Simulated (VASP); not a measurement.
Here is the system:

```xyz
2
Lattice="0.0000 2.6801 2.6801 2.6801 0.0000 2.6801 2.6801 2.6801 0.0000" Properties=species:S:1:pos:R:3 pbc="T T T"
Tm     2.6801     2.6801     2.6801
S      0.0000     0.0000     0.0000
```

Computed with PBEsol GGA, VASP's PBE PAW potentials (set 64) (plane waves; VASP 6.6.1). Settings: 530 eV cut-off, 11×11×11 Γ-centred mesh, first-order Methfessel-Paxton smearing of 0.10 eV, potentials Tm_3 S.

The 4f electrons are frozen in the core of the lanthanide potential, so 4f levels, which can set the real gap, and their magnetism are missing. Finite-difference elastic constants of metals are sensitive to mesh and smearing; shear constants can be off by tens of GPa.

Task: Give the elastic stiffness tensor with the ions relaxed (GPa, in the frame of the cell).

Result: 
```tsv
	xx	yy	zz	yz	xz	xy
xx	279	31.1	31.1	0.0	0.0	0.0
yy	31.1	279	31.1	0.0	0.0	0.0
zz	31.1	31.1	279	0.0	0.0	0.0
yz	0.0	0.0	0.0	16.5	0.0	0.0
xz	0.0	0.0	0.0	0.0	16.5	0.0
xy	0.0	0.0	0.0	0.0	0.0	16.5
```

Task: What does the run give for the Hill bulk modulus, Hill shear modulus, Young's modulus, Poisson's ratio?

Result: 
```json
{
 "hill_bulk_modulus": "114 GPa",
 "hill_shear_modulus": "42.4 GPa",
 "Young's modulus": "113 GPa",
 "Poisson's ratio": "0.334"
}
```

The structure comes from a computed database's TmS entry (Fm-3m); how it stands against other phases isn't given here. It was relaxed first. The electron count is odd and the run is not spin-polarised, which forces a metal.
